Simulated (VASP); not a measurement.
# GeIF6 (R-3) in VASP: single point with r2SCAN

Aim: the single point of GeIF6 with r2SCAN.

Program: VASP 6.6.1. These are calculated values, not measurements. Logs are shortened: lines on timing, memory, paths and dates and some standing lists are left out, and cuts for length are marked.

## (1) The cell of the first run

The structure is trigonal, space group R-3 (No. 148). The conventional cell has a = 5.478 Å, b = 5.478 Å, c = 14.759 Å, α = 90.00°, β = 90.00°, γ = 120.00°. Within 2.8 Å of F (site symmetry 1) lie 1 Ge at 2.10 Å and 1 I at 2.49 Å and 1 F at 2.72 Å. I (site symmetry -3) has 6 F at 2.49 Å within 3.3 Å. Ge (site symmetry -3) has 6 F at 2.10 Å within 2.8 Å.

## (2) Single point, r2SCAN

File POSCAR:

```
GeIF6
1.0
    2.7391950000      4.7444240000      0.0000000000
   -2.7391950000      4.7444240000      0.0000000000
   -2.7391950000      1.5814710000      4.9195190000
F I Ge
6 1 1
Direct
    0.4210000000      0.5600000000      0.2490000000
    0.0190000000      0.1720000000      0.2490000000
    0.8090000000      0.7700000000      0.2490000000
    0.5790000000      0.4400000000      0.7510000000
    0.9810000000      0.8280000000      0.7510000000
    0.1910000000      0.2300000000      0.7510000000
    0.5000000000      0.0000000000      0.5000000000
    0.0000000000      0.0000000000      0.0000000000
```

File INCAR.step1:

```
PREC     = Accurate       # precision mode
ENCUT    = 520            # plane-wave cutoff, eV
ISMEAR   = -1             # smearing method
SIGMA    = 0.1            # smearing width, eV
LREAL    = F              # projectors in reciprocal space
LASPH    = T              # aspherical terms in the spheres
NELM     = 80             # most SCF steps
NELECT   = 62.0         
NBANDS   = 42             # bands
GGA      = PE             # functional
ALGO     = Normal         # electronic algorithm
EDIFF    = 1E-4           # SCF threshold, eV
LWAVE    = T              # write WAVECAR
LCHARG   = F              # write CHGCAR
```

File INCAR.step2:

```
PREC     = Accurate       # precision mode
ENCUT    = 520            # plane-wave cutoff, eV
EDIFF    = 1E-7           # SCF threshold, eV
ISMEAR   = -1             # smearing method
SIGMA    = 0.1            # smearing width, eV
LREAL    = F              # projectors in reciprocal space
LASPH    = T              # aspherical terms in the spheres
NELM     = 80             # most SCF steps
ALGO     = Normal         # electronic algorithm
ISIF     = 2              # what is computed and relaxed
LWAVE    = F              # write WAVECAR
LCHARG   = F              # write CHGCAR
METAGGA  = R2SCAN         # meta-GGA
LMIXTAU  = T            
NELECT   = 62.0         
NBANDS   = 42             # bands
ISTART   = 1
```

File KPOINTS:

```
regular mesh
0
Gamma
  5 5 5
```

Potentials or basis: VASP PAW PBE potentials, release 64 (F, I, Ge_d).

Run with:

```sh
$ cat potpaw_PBE.64/F/POTCAR potpaw_PBE.64/I/POTCAR potpaw_PBE.64/Ge_d/POTCAR > POTCAR
$ cp INCAR.step1 INCAR
$ mpirun -np 1 vasp_std > vasp.out
$ cp INCAR.step2 INCAR
$ mpirun -np 1 vasp_std > vasp.out
```

OUTCAR:

```text
PREC = Accurate
   ENCUT = 520
   EDIFF = 1E-7
   ISMEAR = -1
   LREAL = F
   LASPH = T
   NELM = 80
   ISIF = 2
   METAGGA = R2SCAN
   NELECT = 62.0
   ISTART = 1

 ion  position               nearest neighbor table
   1  0.421  0.560  0.249-   8 2.10   7 2.49
   2  0.019  0.172  0.249-   8 2.10   7 2.49
   3  0.809  0.770  0.249-   8 2.10   7 2.49
   4  0.579  0.440  0.751-   8 2.10   7 2.49
   5  0.981  0.828  0.751-   8 2.10   7 2.49
   6  0.191  0.230  0.751-   8 2.10   7 2.49
   7  0.500  0.000  0.500-   2 2.49   5 2.49   3 2.49   6 2.49   1 2.49   4 2.49
   8  0.000  0.000  0.000-   2 2.10   5 2.10   4 2.10   1 2.10   3 2.10   6 2.10

  LATTYP: Found a trigonal (rhomboedric) cell.
 ALAT       =     5.8485816198
 COS(alpha) =     0.5612927758

  Lattice vectors:

 A1 = (   2.7391950000,   1.5814710000,   4.9195190000)
 A2 = (  -2.7391950000,   1.5814710000,   4.9195190000)
 A3 = (   0.0000000000,  -3.1629530000,   4.9195190000)

Analysis of symmetry for initial positions (statically):
=====================================================================
 Subroutine PRICEL returns:
 Original cell was already a primitive cell.

 Routine SETGRP: Setting up the symmetry group for a
 trigonal (rhombohedral) supercell.

 Subroutine GETGRP returns: Found  6 space group operations
 (whereof  6 operations were pure point group operations)
 out of a pool of 12 trial point group operations.

The static configuration has the point symmetry S_6 .

Analysis of symmetry for dynamics (positions and initial velocities):
=====================================================================
 Subroutine PRICEL returns:
 Original cell was already a primitive cell.

 Routine SETGRP: Setting up the symmetry group for a
 trigonal (rhombohedral) supercell.

 Subroutine GETGRP returns: Found  6 space group operations
 (whereof  6 operations were pure point group operations)
 out of a pool of 12 trial point group operations.

The dynamic configuration has the point symmetry S_6 .

 Subroutine INISYM returns: Found  6 space group operations
 (whereof  6 operations are pure point group operations),
 and found     1 'primitive' translations

----------------------------------------------------------------------------------------

                                     Primitive cell

[... 102 lines left out ...]
   EDIFFG = 0.1E-05   stopping-criterion for IOM
   NSW    =      0    number of steps for IOM
   IBRION =     -1    ionic relax: 0-MD 1-quasi-New 2-CG
   NFREE  =      0    steps in history (QN), initial steepest desc. (CG)
   ISIF   =      2    stress and relaxation
   ISYM   =      2    0-nonsym 1-usesym 2-fastsym
   POTIM  = 0.5000    time-step for ionic-motion
   TEBEG  =    0.0;   TEEND  =   0.0 temperature during run
   PSTRESS=    0.0 pullay stress
   NELECT =      62.0000    total number of electrons
   NUPDOWN=      -1.0000    fix difference up-down
   EMIN   =  10.00;   EMAX   =-10.00  energy-range for DOS
   EFERMI =   0.00;   METHOD = LEGACY
   ISMEAR =    -1;   SIGMA  =   0.10  broadening in eV -4-tet -1-fermi 0-gaus
   EFERMI_NEDOS =   21; number of points for ismear=-14 and -15
   IALGO  =     38    algorithm
   IMIX   =      4    mixing-type and parameters
     AMIX     =   0.40;   BMIX     =  1.00
     AMIX_MAG =   1.60;   BMIX_MAG =  1.00
  volume/ion in A,a.u.               =      15.98       107.86
  Fermi-wavevector in a.u.,A,eV,Ry     =   1.286132  2.430438 22.505896  1.654137
  Thomas-Fermi vector in A             =   2.418225
   LORBIT       =      0    0 simple, 1 ext, 2 COOP (PROOUT), +10 PAW based schemes
   METAGGA = R2SCAN    functional components
   LHFCALC =     F    Hartree Fock is set to
   AEXX    =    0.0000 exact exchange contribution
   IVDW    =     0    specifies the selected vdW correction
   LEPSILON=     F    determine dielectric tensor
   LRPA    =     F    only Hartree local field effects (RPA)
 non-spin polarized calculation
  energy-cutoff  :      520.00
  volume of cell :      127.87
 maximum number of plane-waves:      3486
 NGX is ok and might be reduce to    42
   NGX = 21   NGY = 21   NGZ = 21

 number of electron      62.0000002 magnetization

 Free energy of the ion-electron system (eV)
  ---------------------------------------------------
  ext. energy  EPLUGINS =         0.00000000
  ---------------------------------------------------
  free energy    TOTEN  =       -67.80329112 eV

  energy without entropy =      -67.57702177  energy(sigma->0) =      -67.69015645

 E-fermi :  -0.0586     XC(G=0):  -9.4796

 val. band max:       -0.0711750237   @ k =   0.0000   0.4000   0.0000
 cond. band min:      -0.0475539216   @ k =   0.4000   0.2000  -0.0000
 fundamental gap:      0.0236211021
 Fermi energy:        -0.0585552911

 k-point     1 :       0.0000    0.0000    0.0000
  band No.  band energies     occupation
      1     -26.0152      2.00000
      2     -26.0150      2.00000
      3     -25.8746      2.00000
      4     -25.8743      2.00000
      5     -25.8644      2.00000
      6     -23.6396      2.00000
[... 1024 lines left out ...]
     41      12.1378      0.00000
     42      13.1272      0.00000

------------------------ aborting loop because EDIFF is reached ----------------------------------------

  FORCE on cell =-STRESS in cart. coord.  units (eV):
  Direction    XX          YY          ZZ          XY          YZ          ZX
  --------------------------------------------------------------------------------------
  -------------------------------------------------------------------------------------
  Total      -23.8829846    -23.8829754    -22.9464375     -0.0000015      0.0000171      0.0000000
  in kB     -299.2540925   -299.2539774   -287.5191454     -0.0000185      0.0002143      0.0000000
  external PRESSURE =    -295.3424051 kB  Pullay stress =       0.0000000 kB

 VOLUME and BASIS-vectors are now :
 -----------------------------------------------------------------------------
  energy-cutoff  :      520.00
  volume of cell :      127.87
      direct lattice vectors                 reciprocal lattice vectors
     2.739195000  4.744424000  0.000000000     0.182535380  0.105386871  0.067757380
    -2.739195000  4.744424000  0.000000000    -0.182535380  0.105386871 -0.135514525
    -2.739195000  1.581471000  4.919519000     0.000000000  0.000000000  0.203271905

 POSITION                                       TOTAL-FORCE (eV/Angst)
 -----------------------------------------------------------------------------------
     -1.06281      5.04807      1.22496        -1.575872     -1.126305     -0.954909
     -1.10116      1.29997      1.22496         1.763345     -0.801591     -0.954909
     -0.57523      7.88523      1.22496        -0.187473      1.927898     -0.954909
     -1.67639      6.02225      3.69456         1.575872      1.126305      0.954909
     -1.63804      9.77035      3.69456        -1.763345      0.801591      0.954909
     -2.16396      3.18509      3.69456         0.187473     -1.927898      0.954909
      0.00000      3.16295      2.45976         0.000000      0.000000      0.000000
      0.00000      0.00000      0.00000         0.000000      0.000000      0.000000
 -----------------------------------------------------------------------------------
    total drift:                               -0.000000      0.000000      0.000000

  FREE ENERGIE OF THE ION-ELECTRON SYSTEM (eV)
  ---------------------------------------------------
  free  energy   TOTEN  =       -67.8032911224 eV

  energy  without entropy=      -67.5770217730  energy(sigma->0) =      -67.69015645
```

It took 9.6 min on 1 thread of Intel Xeon Platinum 8259CL at 2.50GHz (Skylake/Cascade Lake), shared host; peak memory 0.37 GiB.

Results:

```yaml
Free_energy: -67.8033 eV
Largest_force: 2.160 eV/Å
```

Forces on the atoms (eV/Å):
```
F   -1.576 -1.126 -0.955
F    1.763 -0.802 -0.955
F   -0.187  1.928 -0.955
F    1.576  1.126  0.955
F   -1.763  0.802  0.955
F    0.187 -1.928  0.955
I    0.000  0.000  0.000
Ge   0.000  0.000  0.000
```

Caveat: the cell carries a net charge on a neutralising background, which shifts energy and pressure; the cell is charged against a uniform background, so pressure and absolute levels hang on convention; the PAW data sets were made with another functional, which shifts forces and pressure a little; spin-orbit coupling is left out, which moves the levels of the heavy elements.
